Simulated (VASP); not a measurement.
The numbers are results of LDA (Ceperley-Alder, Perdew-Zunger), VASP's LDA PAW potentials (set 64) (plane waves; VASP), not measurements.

VASP input:

**INCAR**
```
ALGO  =  Normal
EDIFF  =  1E-6
EDIFFG  =  -0.01
ENCUT  =  300
IBRION  =  2
ISIF  =  3
ISMEAR  =  0
LASPH  =  T
LCHARG  =  F
LMAXMIX  =  4
LREAL  =  F
LWAVE  =  F
NELM  =  100
NSW  =  50
PREC  =  Accurate
SIGMA  =  0.136
SYSTEM  =  Zr2Si
```

File KPOINTS:
```
Automatic mesh
0
Gamma
6 6 6
0 0 0
```

**POSCAR**
```
Zr2Si
1.0
 -3.2637100000   3.2637100000   2.6204030000
  3.2637100000  -3.2637100000   2.6204030000
  3.2637100000   3.2637100000  -2.6204030000
Zr Si
4 2
Direct
  0.1579900000   0.6579900000   0.8159800000
  0.8420100000   0.3420100000   0.1840200000
  0.6579900000   0.8420100000   0.5000000000
  0.3420100000   0.1579900000   0.5000000000
  0.7500000000   0.7500000000   0.0000000000
  0.2500000000   0.2500000000   0.0000000000
```

POTCAR, in this order: Zr_sv Si (LDA.64 set). Program: vasp_std.

At this cut-off the stress carries a Pulay error, which pulls relaxed volumes low.

### Question
Predict the energy per atom (σ→0), volume per atom, band gap (on the k-mesh).

### Answer

```yaml
energy per atom (σ→0): -9.019 eV/atom
band gap (on the k-mesh): none (metal, semimetal or under 0.01 eV)
volume_per_atom: 18.40 Å³/atom
```

### OSZICAR
```
...
   4 F= -.54126933E+02 E0= -.54116312E+02  d E =-.887617E-03
       N       E                     dE             d eps       ncg     rms          rms(c)
DAV:   1    -0.541269407050E+02   -0.70205E-05   -0.11220E-01  1980   0.242E+00    0.671E-02
DAV:   2    -0.541271175064E+02   -0.17680E-03   -0.27800E-03  2511   0.334E-01    0.346E-02
DAV:   3    -0.541270909162E+02    0.26590E-04   -0.12180E-04  2657   0.609E-02    0.134E-02
DAV:   4    -0.541270890706E+02    0.18456E-05   -0.10180E-05  2609   0.159E-02    0.629E-03
DAV:   5    -0.541270888948E+02    0.17587E-06   -0.11526E-06  1387   0.536E-03
   5 F= -.54127089E+02 E0= -.54116461E+02  d E =-.104324E-02
```

The structure comes from a computed database's Zr2Si entry (I4/mcm); how it stands against other phases isn't given here. This run relaxes it. Symmetry was kept, so distortions that lower it aren't found. The run is one of a series of settings (EDIFFG = -0.01, IBRION = 2, ISIF = 3, NSW = 50 against the base run), some of them coarse on purpose.
